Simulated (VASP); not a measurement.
Computed with LDA (Ceperley-Alder, Perdew-Zunger), VASP's LDA PAW potentials (set 64) (plane waves; VASP).

A VASP calculation is set up with these files.

**POSCAR**
```
Li2CN2
1.0
 -1.8435000000   1.8435000000   4.3340000000
  1.8435000000  -1.8435000000   4.3340000000
  1.8435000000   1.8435000000  -4.3340000000
N C Li
2 1 2
Cart
  0.0000000000  -0.0000000000   1.2299892000
  0.0000000000  -0.0000000000   7.4380108000
  0.0000000000   0.0000000000   0.0000000000
 -0.0000000000   1.8435000000   2.1670000000
  1.8435000000   0.0000000000   2.1670000000
```

**INCAR**
```
! general
SYSTEM = Li2CN2
PREC   = Accurate
ENCUT  = 400   ! plane-wave cut-off (eV)
LREAL  = .FALSE.
LASPH  = .TRUE.   ! aspherical one-centre terms

! electronic loop
EDIFF  = 1E-6   ! SCF stop (eV)
NELM   = 100
ALGO   = Normal

! smearing
ISMEAR = -1
SIGMA  = 0.1   ! width (eV)

! ions
ISIF   = 2   ! forces and stress, cell fixed

! output
LWAVE  = .FALSE.
LCHARG = .FALSE.
```

KPOINTS:
```
Automatic mesh
0
Gamma
9 9 9
0 0 0
```

POTCAR, in this order: N C Li_sv (LDA.64 set). Program: vasp_std.

The run wrote:

### OSZICAR
```
       N       E                     dE             d eps       ncg     rms          rms(c)
DAV:   1     0.927954155162E+02    0.92795E+02   -0.89199E+03  2100   0.121E+03
DAV:   2    -0.288284678631E+02   -0.12162E+03   -0.11789E+03  2670   0.281E+02
DAV:   3    -0.402165055006E+02   -0.11388E+02   -0.11364E+02  3962   0.748E+01
DAV:   4    -0.406199744187E+02   -0.40347E+00   -0.40338E+00  2730   0.141E+01
DAV:   5    -0.406472505729E+02   -0.27276E-01   -0.27276E-01  3382   0.257E+00    0.118E+01
DAV:   6    -0.364143306033E+02    0.42329E+01   -0.13624E+01  2220   0.243E+01    0.512E+00
DAV:   7    -0.361241002324E+02    0.29023E+00   -0.10022E+00  2928   0.689E+00    0.320E+00
DAV:   8    -0.360069027997E+02    0.11720E+00   -0.30257E-01  2582   0.391E+00    0.862E-01
DAV:   9    -0.359985184476E+02    0.83844E-02   -0.26848E-02  2716   0.130E+00    0.305E-01
DAV:  10    -0.359992581520E+02   -0.73970E-03   -0.54177E-03  2634   0.607E-01    0.172E-01
DAV:  11    -0.359997109510E+02   -0.45280E-03   -0.72569E-04  2430   0.183E-01    0.326E-02
DAV:  12    -0.359997312934E+02   -0.20342E-04   -0.10920E-04  2772   0.901E-02    0.148E-02
DAV:  13    -0.359997360045E+02   -0.47112E-05   -0.12347E-05  2412   0.293E-02    0.234E-03
DAV:  14    -0.359997361275E+02   -0.12290E-06   -0.46803E-07  2160   0.605E-03
   1 F= -.35999736E+02 E0= -.35999736E+02  d E =-.583902E-08
```

File OUTCAR:
```
------------------------ aborting loop because EDIFF is reached ----------------------------------------
  FORCE on cell =-STRESS in cart. coord.  units (eV):
  Direction    XX          YY          ZZ          XY          YZ          ZX
  --------------------------------------------------------------------------------------
  Total       -2.8321853     -2.8321853     -2.1432593      0.0000000     -0.0000000      0.0000000
  in kB      -77.0188572    -77.0188572    -58.2841032      0.0000000     -0.0000000      0.0000000
  external PRESSURE =     -70.7739392 kB  Pullay stress =       0.0000000 kB
  volume of cell :       58.92
      direct lattice vectors                 reciprocal lattice vectors
    -1.843500000  1.843500000  4.334000000     0.000000000  0.271223217  0.115366867
     1.843500000 -1.843500000  4.334000000     0.271223217  0.000000000  0.115366867
     1.843500000  1.843500000 -4.334000000     0.271223217  0.271223217  0.000000000
 POSITION                                       TOTAL-FORCE (eV/Angst)
 -----------------------------------------------------------------------------------
      0.00000      0.00000      1.22999         0.000000      0.000000      0.164229
      0.00000      0.00000      7.43801        -0.000000     -0.000000     -0.164229
      0.00000      0.00000      0.00000        -0.000000     -0.000000     -0.000000
     -0.00000      1.84350      2.16700        -0.000000     -0.000000     -0.000000
      1.84350     -0.00000      2.16700        -0.000000     -0.000000     -0.000000
 -----------------------------------------------------------------------------------
    total drift:                               -0.000000     -0.000000      0.000000
  FREE ENERGIE OF THE ION-ELECTRON SYSTEM (eV)
  ---------------------------------------------------
  free  energy   TOTEN  =       -35.9997361275 eV

  energy  without entropy=      -35.9997361216  energy(sigma->0) =      -35.99973612
```
(Selected blocks of OUTCAR.)

At this cut-off the stress carries a Pulay error, which pulls relaxed volumes low.

The structure comes from a measured Li2CN2 entry of the Crystallography Open Database, whose conditions weren't checked. The cell was not relaxed at this level.
